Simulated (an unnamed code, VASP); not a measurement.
**PtSe2 in two plane-wave programs**

Aim: how closely do two programs agree when they are given the same cell, functional and k mesh? The cell is generated by rule, not measured, and may not be a known phase. The cell is taken from a series of runs on this material, whose earlier steps may have relaxed, scaled, displaced or heated it; both programs get it as it stands.

Program: the unnamed code. Level of theory: plane waves, with VASP 6.6.1 beside it; LDA. Results are calculated unless marked as measured.

The structure was built from a prototype and need not be the compound's stable phase.

### Step 1. The starting structure

The structure is monoclinic, space group P2/m (No. 10). The conventional cell has a = 5.634 Å, b = 3.963 Å, c = 11.268 Å, α = 90.00°, β = 90.00°, γ = 90.00°. Pt has 6 Se at 2.47 to 2.50 Å nearest. Pt has 6 Se at 2.47 to 2.49 Å nearest. Pt has 6 Se at 2.44 to 2.50 Å nearest. Nearest to Se lie 3 Pt at 2.47 to 2.50 Å. Se has 3 Pt at 2.47 to 2.50 Å nearest. Se has 3 Pt at 2.50 Å nearest. Farther neighbours and most contacts between anions are not listed.

### Step 2. The unnamed code: single point, LDA, pair 1

The unnamed code runs on its default PAW (the set named soft_2) files.

With cell and atoms fixed, the geometry can't cause a difference; cores, projectors, grids and the points listed under the comparison can.

input.yaml reads:

```yaml
crystal:
  lattice:
    - [0.0, 0.0, 3.963005764]
    - [5.6340289577, 0.0, 0.0]
    - [0.0, 11.2680579154, 0.0]
  atoms:
    - { symbol: Pt, position: [0.0, 0.0, 0.0] }
    - { symbol: Pt, position: [0.0, 0.0, 0.5] }
    - { symbol: Pt, position: [0.5, 0.4955172127, 0.2520094755] }
    - { symbol: Pt, position: [0.5, 0.5044827873, 0.7479905245] }
    - { symbol: Se, position: [0.0, 0.3197760119, 0.1498484005] }
    - { symbol: Se, position: [0.0, 0.299966836, 0.6600230234] }
    - { symbol: Se, position: [0.0, 0.700033164, 0.3399769766] }
    - { symbol: Se, position: [0.0, 0.6802239881, 0.8501515995] }
    - { symbol: Se, position: [0.5, 0.8107822482, 0.0958824295] }
    - { symbol: Se, position: [0.5, 0.8089605997, 0.5942461465] }
    - { symbol: Se, position: [0.5, 0.1910394003, 0.4057538535] }
    - { symbol: Se, position: [0.5, 0.1892177518, 0.9041175705] }
kpoints:
  mp_grid: { grid: [10, 6, 4] }
hamiltonian:
  xc: lda
scf:
  occupations: { method: methfessel_paxton, width: 0.2 }
output:
  forces: true
  stress: true
  eigenvalues: true
```

The run is started by

```console
$ dft run input.yaml --threads 8 --pin off --max-ram 14336MiB --backend cpu --events-out ev --progress --plain --runs-dir out
```

Numbers of over 12 decimals in the logs are rounded to 6 here.

The log of the run:

```text
Engine: dft, aarch64-unknown-linux-gnu
Pseudopotentials: kind: paw
Pseudopotential: Pt, paw, valence charge 18, recommended cutoff 420 eV (normal), Pt.paw
Pseudopotential: Se, paw, valence charge 16, recommended cutoff 420 eV (normal), Se.paw
Functional definition: SPW92
  exchange = slater_x
  correlation = pw_c
Crystal: 12 atoms, lattice volume = 251.590 Å³
Basis set: ecut = 420 eV, 4919 PW (Γ)
Bands: 120, of which v1, the nominal top of the filled ones, is band 100 counted from 1 (99 counted from 0)
Symmetry: 4 space group operations
Space group: P2/m (ITA 10), of the structure as read, at distance tolerance 6.3e-5 Å
k-points: 84 of 240
Non-local potential: Pt, projectors of the file, l = 0: 3, l = 1: 2, l = 2: 2, l = 3: 1
Non-local potential: Se, projectors of the file, l = 0: 2, l = 1: 2, l = 2: 3, l = 3: 1
PAW form: soft (Blöchl's): semilocal exchange-correlation on the pseudo side does not see the compensation charge
PAW frozen core: Pt, regenerated for the run's functional, and the local potential with it (the file was generated under x = pbe(κ = 0.804, μ = 0.219515), c = pbe(β = 0.066725))
PAW frozen core: Se, regenerated for the run's functional, and the local potential with it (the file was generated under x = pbe(κ = 0.804, μ = 0.219515), c = pbe(β = 0.066725))
PAW one-centre angular grid: Pt, 590 points (default); XC on 64 Gauss nodes
PAW one-centre angular grid: Se, 590 points (default); XC on 64 Gauss nodes
Initial density: superposition of atomic densities (neutral atoms: chi_scale 0, normalization atom), corrected by the library's trained network
Initial wavefunctions: pseudopotential atomic-orbital guess
Functional: x = slater, c = lda
SCF iter   1: F=—  HF=-92047.015852 eV  |F-HF|=—  |Δ(HF+E_count)|=         —  Δρ=7.43e-3  dr2=9.77e-2  ethr=1.77e-3  ⟨swp⟩=5.2  Hψ=33948  notcnv=0  defer=36
preconditioner: auto → LDOS  [metal: Δε(μ)=0.002 eV  Ē_g=10.040 eV  σ=0.200 eV  W_gap=0.01  n_scr=78 (ndim 8)  ℏωp=22.0 eV  f_vac=0.047  D(μ)=13.87/eV (n_scr^D=124)  β→1.0]
SCF iter   2: F=—  HF=-92047.001783 eV  |F-HF|=—  |Δ(HF+E_count)|=   1.41e-2  S|Δr|=    0.00e0  Δρ=3.07e-3  dr2=2.87e-2  ethr=4.88e-5  ⟨swp⟩=2.0  Hψ=18690  notcnv=0  defer=39
SCF iter   3: F=—  HF=-92046.995031 eV  |F-HF|=—  |Δ(HF+E_count)|=   6.75e-3  S|Δr|=    0.00e0  Δρ=1.31e-3  dr2=7.42e-3  ethr=1.44e-5  ⟨swp⟩=2.0  Hψ=16204  notcnv=0  defer=39
SCF iter   4: F=—  HF=-92046.993441 eV  |F-HF|=—  |Δ(HF+E_count)|=   1.59e-3  S|Δr|=    0.00e0  Δρ=5.86e-4  dr2=1.26e-3  ethr=3.71e-6  ⟨swp⟩=2.0  Hψ=12709  notcnv=0  defer=39
SCF iter   5: F=—  HF=-92046.993183 eV  |F-HF|=—  |Δ(HF+E_count)|=   2.59e-4  S|Δr|=    0.00e0  Δρ=1.82e-4  dr2=1.48e-4  ethr=6.31e-7  ⟨swp⟩=2.0  Hψ=12768  notcnv=0  defer=39
SCF iter   6: F=—  HF=-92046.993148 eV  |F-HF|=—  |Δ(HF+E_count)|=   3.47e-5  S|Δr|=    0.00e0  Δρ=3.92e-5  dr2=8.11e-6  ethr=7.39e-8  ⟨swp⟩=2.0  Hψ=12135  notcnv=0  defer=39
SCF iter   7: F=—  HF=-92046.993037 eV  |F-HF|=—  |Δ(HF+E_count)|=   1.11e-4  S|Δr|=    0.00e0  Δρ=1.79e-5  dr2=1.87e-6  ethr=4.06e-9  ⟨swp⟩=2.0  Hψ=16712  notcnv=0  defer=39
SCF iter   8: F=—  HF=-92046.993037 eV  |F-HF|=—  |Δ(HF+E_count)|=   3.16e-7  S|Δr|=    0.00e0  Δρ=6.70e-6  dr2=1.96e-7  ethr=9.35e-10  ⟨swp⟩=2.0  Hψ=12158  notcnv=0  defer=39
SCF iter   9: F=-92046.993037 eV  HF=-92046.993037 eV  |F-HF|=2.74e-8  |Δ(HF+E_count)|=   2.58e-8  S|Δr|=    0.00e0  Δρ=2.43e-6  dr2=3.09e-8  ethr=5.00e-11  ⟨swp⟩=8.4  Hψ=38650  notcnv=0
SCF 1 converged in 9 iterations: F = -92046.993037 eV  dr2 = 3.09e-8
  greatest PAW one-centre occupation: 1.000 electrons in one spin orbital (limit 2), on the Se atom at site 10 (counted from 0), in its partial waves of l = 2
SCF converged after 9 iterations
Stability not checked: this state was not tested for a lower state beside it, because cold or Methfessel-Paxton smearing, or corrected tetrahedra, fill the levels in a way that the test cannot read (fill_not_monotonic; see scf.lower_state_search)
Free energy (F): -92046.993037 eV
Harris-Foulkes:  -92046.993037 eV  (|F-HF|=2.74e-8)
Internal energy: -92046.976610 eV  (E = F + TS)
E sigma→0 (E₀):  -92046.988930 eV
Entropy (-TS):   -0.016427 eV (-1.369 meV/atom)
Fermi energy:    11.760432 eV
--- Per-component energies (eV) ---
  E_band       = -4054.134459
  E_kinetic    = 3508.235708
  E_local      = -27624.192417  (includes V_loc(G=0)·N_el)
  E_nonlocal   = -3875.729779
  E_hartree    = 12711.782003
  E_xc         = -1870.694143
  E_vxc        = -1999.466364  (∫ρ·V_xc dr)
  E_paw        = -51334.204483  (= ΣΔE_a)
  E_vpaw       = 513.455412  (= ΣTr[D̂ρ^β])
  E_aug_tail   = -0.004241  (compensation charges beyond the density's cutoff)
  E_ewald      = -23581.763633
  E_core_change = 19.594376  (= ΣΔE_core)
  E_smearing   = -0.016427  (= −TS)
  E_closure    = 0.000000  (closes the sum)
  Σ components = -92046.993037   (vs F -92046.993037, Δ=0.00e0)
--- Forces (eV/Å), atoms counted from 1 ---
  atom   1  Pt     0.00000000     0.00000000     0.00000000
  atom   2  Pt     0.00000000     0.00000000     0.00000000
  atom   3  Pt    -0.22498745     0.17309237     0.00000000
  atom   4  Pt     0.22498745    -0.17309237     0.00000000
  atom   5  Se     0.22236980    -0.18977496     0.00000000
  atom   6  Se    -0.18077593     0.20631136     0.00000000
  atom   7  Se     0.18077593    -0.20631136     0.00000000
  atom   8  Se    -0.22236980     0.18977496     0.00000000
  atom   9  Se    -0.00078290     0.05758751     0.00000000
  atom  10  Se    -0.03448079    -0.02988554     0.00000000
  atom  11  Se     0.03448079     0.02988554     0.00000000
  atom  12  Se     0.00078290    -0.05758751     0.00000000
  max |Σ_I F_I| component: 2.45e-17 eV/Å
--- Stress (GPa, compression-positive) ---
       -0.009169      -0.171315       0.000000
       -0.171315      -0.009191       0.000000
        0.000000       0.000000      -0.274674
  P = ⅓ Tr σ = -0.0977 GPa (-0.977 kbar)
--- Band table (eV; the first three rows and the last of 84) ---
  k-point 0: bands = [... 96 lower, 11.1263, 11.1809, 12.0017, 12.0319, 12.2796, 13.8874, 13.9222, 13.9515, ... 16 higher]
  k-point 1: bands = [... 96 lower, 11.0798, 11.4483, 11.6416, 12.1534, 12.2426, 13.3894, 13.8643, 14.0305, ... 16 higher]
  k-point 2: bands = [... 96 lower, 11.0533, 11.0589, 11.7849, 11.8761, 12.6903, 12.8458, 13.9502, 14.0038, ... 16 higher]
  k-point 83: bands = [... 96 lower, 11.0762, 11.1376, 11.1957, 11.2689, 11.7066, 11.7599, 11.7669, 11.7844, ... 16 higher]
```

It took 32 s on 8 threads of Arm Neoverse N1, shared host; peak memory 2.4 GiB.

In the SCF lines HF is the Harris–Foulkes energy and dr2 the Hartree energy of the density residual, in eV; the loop may stop once dr2 is under the threshold and the program's other checks hold. Hψ counts applications of the Hamiltonian.

The run ends at a pressure of -0.10 GPa, with forces up to 0.29 eV/Å.

### Step 3. VASP: single point, LDA, pair 1

The same cell, functional (in two slightly different forms), mesh and smearing now go to VASP, with its own data sets.

Lines of VASP's logs that name or quote its potential files are left out.

INCAR reads:

```
SYSTEM = PtSe2
PREC = Accurate
ENCUT = 500
EDIFF = 1E-06
NELM = 120
ISMEAR = 1
SIGMA = 0.2
LREAL = .FALSE.
ALGO = Normal
GGA = PW92
NBANDS = 56
LASPH = .TRUE.
LORBIT = 11
LWAVE = .FALSE.
LCHARG = .FALSE.
ISIF = 2
GGA_COMPAT = .FALSE.
KPAR = 2
```

POSCAR reads:

```
PtSe2
1.0
    0.0000000000      0.0000000000      3.9630057640
    5.6340289577      0.0000000000      0.0000000000
    0.0000000000     11.2680579154      0.0000000000
Pt Se
4 8
Direct
    0.0000000000      0.0000000000      0.0000000000
    0.0000000000      0.0000000000      0.5000000000
    0.5000000000      0.4955172127      0.2520094755
    0.5000000000      0.5044827873      0.7479905245
    0.0000000000      0.3197760119      0.1498484005
    0.0000000000      0.2999668360      0.6600230234
    0.0000000000      0.7000331640      0.3399769766
    0.0000000000      0.6802239881      0.8501515995
    0.5000000000      0.8107822482      0.0958824295
    0.5000000000      0.8089605997      0.5942461465
    0.5000000000      0.1910394003      0.4057538535
    0.5000000000      0.1892177518      0.9041175705
```

KPOINTS reads:

```
Automatic mesh
0
Gamma
10 6 4
0 0 0
```

PAW data sets: Pt and Se (LDA family, release 64).

The run is started by

```console
$ mpirun -np 2 vasp_std
```

The log of the run:

```text
[banner, memory and clock lines left out]
running    2 mpi-ranks, on    1 nodes
 distrk:  each k-point on    1 cores,    2 groups
 distr:  one band on    1 cores,    1 groups

 POSCAR found type information on POSCAR PtSe
 POSCAR found :  2 types and      12 ions
|                                                                             |
|               ----> ADVICE to this user running VASP <----                  |
|                                                                             |
|     You enforced a specific xc type in the INCAR file but a different       |
|     [... a line on the potential file left out ...]
|     I HOPE YOU KNOW WHAT YOU ARE DOING!                                     |
|                                                                             |

 LDA part: xc-table for (Slater(with rela. corr.)+PW92), standard interpolation
 POSCAR, INCAR and KPOINTS ok, starting setup
 FFT: planning ... GRIDC
 FFT: planning ... GRID_SOFT
 FFT: planning ... GRID
 WAVECAR not read
 entering main loop
       N       E                     dE             d eps       ncg     rms          rms(c)
DAV:   1     0.507466494127E+03    0.50747E+03   -0.38967E+04  9416   0.136E+03
DAV:   2    -0.300942189433E+02   -0.53756E+03   -0.51856E+03 11072   0.262E+02
DAV:   3    -0.674110082462E+02   -0.37317E+02   -0.36093E+02 11152   0.662E+01
DAV:   4    -0.681873201712E+02   -0.77631E+00   -0.77225E+00 10928   0.102E+01
DAV:   5    -0.682034629868E+02   -0.16143E-01   -0.16135E-01 11088   0.136E+00    0.278E+01
DAV:   6    -0.657503002298E+02    0.24532E+01   -0.26659E+01 10560   0.280E+01    0.207E+01
DAV:   7    -0.644678046432E+02    0.12825E+01   -0.76784E+00 10232   0.157E+01    0.899E+00
DAV:   8    -0.648954188221E+02   -0.42761E+00   -0.66425E+00 11168   0.932E+00    0.635E+00
DAV:   9    -0.642797366633E+02    0.61568E+00   -0.23027E+00 11080   0.714E+00    0.152E+00
DAV:  10    -0.642575669936E+02    0.22170E-01   -0.19431E-01 10744   0.205E+00    0.818E-01
DAV:  11    -0.642536724337E+02    0.38946E-02   -0.22617E-02 10392   0.858E-01    0.315E-01
DAV:  12    -0.642533825400E+02    0.28989E-03   -0.24418E-03 10696   0.203E-01    0.177E-01
DAV:  13    -0.642532555399E+02    0.12700E-03   -0.69905E-04 10616   0.100E-01    0.509E-02
DAV:  14    -0.642532573684E+02   -0.18286E-05   -0.11713E-04 10536   0.499E-02    0.263E-02
DAV:  15    -0.642532532925E+02    0.40760E-05   -0.17812E-05 10536   0.198E-02    0.144E-02
DAV:  16    -0.642532521995E+02    0.10930E-05   -0.30898E-06  6624   0.649E-03    0.640E-03
DAV:  17    -0.642532520371E+02    0.16234E-06   -0.12691E-06  5472   0.438E-03
   1 F= -.64253252E+02 E0= -.64247948E+02  d E =-.159125E-01
```

Hardware: 2 MPI ranks of Intel Xeon Platinum 8488C (Sapphire Rapids), shared host.

From OUTCAR (step 3):

```text
ion  position               nearest neighbor table
   1  0.000  0.000  0.000-   5 2.47   8 2.47   9 2.50  12 2.50   9 2.50  12 2.50
   2  0.000  0.000  0.500-   6 2.47   7 2.47  10 2.49  11 2.49  10 2.49  11 2.49
   3  0.500  0.496  0.252-  11 2.44   5 2.50   5 2.50   7 2.50   7 2.50   9 2.50
   4  0.500  0.504  0.748-  10 2.44   8 2.50   8 2.50   6 2.50   6 2.50  12 2.50
   5  0.000  0.320  0.150-   1 2.47   3 2.50   3 2.50
   6  0.000  0.300  0.660-   2 2.47   4 2.50   4 2.50
   7  0.000  0.700  0.340-   2 2.47   3 2.50   3 2.50
   8  0.000  0.680  0.850-   1 2.47   4 2.50   4 2.50
   9  0.500  0.811  0.096-   1 2.50   1 2.50   3 2.50
  10  0.500  0.809  0.594-   4 2.44   2 2.49   2 2.49
  11  0.500  0.191  0.406-   3 2.44   2 2.49   2 2.49
  12  0.500  0.189  0.904-   1 2.50   1 2.50   4 2.50

  LATTYP: Found a simple orthorhombic cell.
 ALAT       =     3.9630057640
 B/A-ratio  =     1.4216555042
 C/A-ratio  =     2.8433110085

 Subroutine GETGRP returns: Found  4 space group operations
 (whereof  4 operations were pure point group operations)

The static configuration has the point symmetry C_2h.

 Found     84 irreducible k-points:

   k-points           NKPTS =     84   k-points in BZ     NKDIM =     84   number of bands    NBANDS=     56

   dimension x,y,z NGX =    30 NGY =   42 NGZ =   84
   dimension x,y,z NGXF=    60 NGYF=   84 NGZF=  168

   ENCUT  =  500.0 eV  36.75 Ry    6.06 a.u.   7.23 10.27 20.54*2*pi/ulx,y,z

   NELECT =      88.0000    total number of electrons

 k-points in reciprocal lattice and weights: Automatic mesh
   0.00000000  0.00000000  0.00000000       0.004
   0.10000000  0.00000000  0.00000000       0.008
   0.20000000  0.00000000  0.00000000       0.008
   0.30000000  0.00000000  0.00000000       0.008
   0.40000000  0.00000000  0.00000000       0.008
   0.50000000  0.00000000  0.00000000       0.004
   0.00000000  0.16666667  0.00000000       0.008
   0.10000000  0.16666667  0.00000000       0.017
   0.20000000  0.16666667  0.00000000       0.017
[...]
0.40000000  0.50000000  0.50000000       0.008
   0.50000000  0.50000000  0.50000000       0.004

 average (electrostatic) potential at core
       1 -69.2637       2 -69.2649       3 -69.2586       4 -69.2586       5 -59.3501
       6 -59.3254       7 -59.3254       8 -59.3501       9 -59.3078      10 -59.3654
      11 -59.3654      12 -59.3078

 E-fermi :   5.5025

 k-point     1 :       0.0000    0.0000    0.0000
  band No.  band energies     occupation
    ...
     38       4.2488      2.00000
     39       4.5334      2.00000
     40       4.7950      2.00001
     41       4.8701      2.00007
     42       4.9241      2.00034
     43       5.7454     -0.07088
     44       5.7754     -0.06597
     45       6.0275     -0.00130
     46       7.6245     -0.00000
     47       7.6596     -0.00000
    ...

 k-point     2 :       0.1000    0.0000    0.0000
  band No.  band energies     occupation
    ...
     38       4.4444      2.00000
     39       4.5202      2.00000
     40       4.7865      2.00001
     41       4.8726      2.00008
     42       4.9092      2.00022
     43       5.6779     -0.01442
     44       5.7146     -0.06061
     45       5.8364     -0.03982
     46       7.1346     -0.00000
     47       7.1460     -0.00000
    ...

 k-point     3 :       0.2000    0.0000    0.0000
  band No.  band energies     occupation
    ...
     41       5.0503      2.00629
     42       5.0906      2.01312
     43       5.3848      1.82990
     44       5.4367      1.52474
     45       5.4920      1.08896
     46       6.3285     -0.00000
     47       6.3501     -0.00000
     48       7.0241     -0.00000
     49       7.0401     -0.00000
     50       7.1630     -0.00000
    ...

  Total        0.3552511      0.3577402      0.0726245     -0.2705103      0.0000000      0.0000000
  in kB        2.2623157      2.2781668      0.4624885     -1.7226676      0.0000000      0.0000000
  external PRESSURE =       1.6676570 kB  Pullay stress =       0.0000000 kB

  energy-cutoff  :      500.00
  volume of cell :      251.59
      direct lattice vectors                 reciprocal lattice vectors
     0.000000000  0.000000000  3.963005764     0.000000000  0.000000000  0.252333723
     5.634028958  0.000000000  0.000000000     0.177492875  0.000000000  0.000000000
     0.000000000 11.268057915  0.000000000     0.000000000  0.088746438  0.000000000

 POSITION                                       TOTAL-FORCE (eV/Angst)
 -----------------------------------------------------------------------------------
      0.00000      0.00000      0.00000        -0.000000      0.000000      0.000000
      0.00000      5.63403      0.00000        -0.000000      0.000000      0.000000
      2.79176      2.83966      1.98150        -0.219747      0.168285      0.000000
      2.84227      8.42840      1.98150         0.219747     -0.168285     -0.000000
      1.80163      1.68850      0.00000         0.215942     -0.192356      0.000000
      1.69002      7.43718      0.00000        -0.183661      0.200302      0.000000
      3.94401      3.83088      0.00000         0.183661     -0.200302      0.000000
      3.83240      9.57956      0.00000        -0.215942      0.192356     -0.000000
      4.56797      1.08041      1.98150        -0.006193      0.063089     -0.000000
      4.55771      6.69600      1.98150        -0.037060     -0.027062      0.000000
      1.07632      4.57206      1.98150         0.037060      0.027062      0.000000
      1.06606     10.18765      1.98150         0.006193     -0.063089      0.000000
 -----------------------------------------------------------------------------------
    total drift:                                0.000000      0.000000      0.000000

  FREE ENERGIE OF THE ION-ELECTRON SYSTEM (eV)
  ---------------------------------------------------
  free  energy   TOTEN  =       -64.2532520371 eV

  energy  without entropy=      -64.2373395543  energy(sigma->0) =      -64.24794788

 total charge
# of ion       s       p       d       tot
------------------------------------------
    1        0.667   0.665   8.100   9.432
    2        0.666   0.664   8.109   9.439
    3        0.666   0.663   8.104   9.434
    4        0.666   0.663   8.104   9.434
    5        1.489   2.224   0.071   3.784
    6        1.489   2.226   0.071   3.786
    7        1.489   2.226   0.071   3.786
    8        1.489   2.224   0.071   3.784
    9        1.491   2.221   0.069   3.781
   10        1.485   2.234   0.074   3.793
   11        1.485   2.234   0.074   3.793
   12        1.491   2.221   0.069   3.781
--------------------------------------------------
tot         14.573  20.467  32.986  68.027

[... 3 further parts left out ...]
```

The run ends at a pressure of 0.17 GPa, with forces up to 0.29 eV/Å.

### Step 4. Comparison

Known differences besides the potentials themselves: the data sets hold 200 valence electrons in the unnamed code (on its default PAW (the set named soft_2) files) and 88 in VASP; the cutoff is 420 eV in the unnamed code and 500 eV in VASP; VASP's log shows a relativistic correction to its local exchange, the unnamed code's none. Total energies have different zeros and are not compared.

Compared:

| quantity | unnamed code | VASP | difference |
| --- | --- | --- | --- |
| pressure (GPa) | -0.10 | 0.17 | -0.26 |

Forces on 8 of the 12 atoms, those with the largest forces and the largest differences (eV/Å; atoms numbered as in POSCAR):

| atom | unnamed code x, y, z | VASP x, y, z |
| --- | --- | --- |
| Pt3 | -0.225, 0.173, 0.000 | -0.220, 0.168, 0.000 |
| Pt4 | 0.225, -0.173, 0.000 | 0.220, -0.168, 0.000 |
| Se5 | 0.222, -0.190, 0.000 | 0.216, -0.192, 0.000 |
| Se6 | -0.181, 0.206, 0.000 | -0.184, 0.200, 0.000 |
| Se7 | 0.181, -0.206, 0.000 | 0.184, -0.200, 0.000 |
| Se8 | -0.222, 0.190, 0.000 | -0.216, 0.192, 0.000 |
| Se9 | -0.001, 0.058, 0.000 | -0.006, 0.063, 0.000 |
| Se12 | 0.001, -0.058, 0.000 | 0.006, -0.063, 0.000 |

The forces differ by 3.5 meV/Å r.m.s., which is 3.0 % of the r.m.s. force of 0.116 eV/Å (both taken over all components).

[end of part 1 of 2]

[Lines on the potential files, build, host, timing and source positions are cut from VASP's logs without a mark.]

[Logs are printed without paths, hosts, clocks, repeated set-up lines and the standing remarks that a program may print on its own settings, such as how far it seeks lower states.]

[Hosts, paths, dates, database ids (printed as entryN), source tags and the programs' standing remarks are cut or masked in the printed files.]

[VASP runs that did not converge can be left out without a line of their own.]
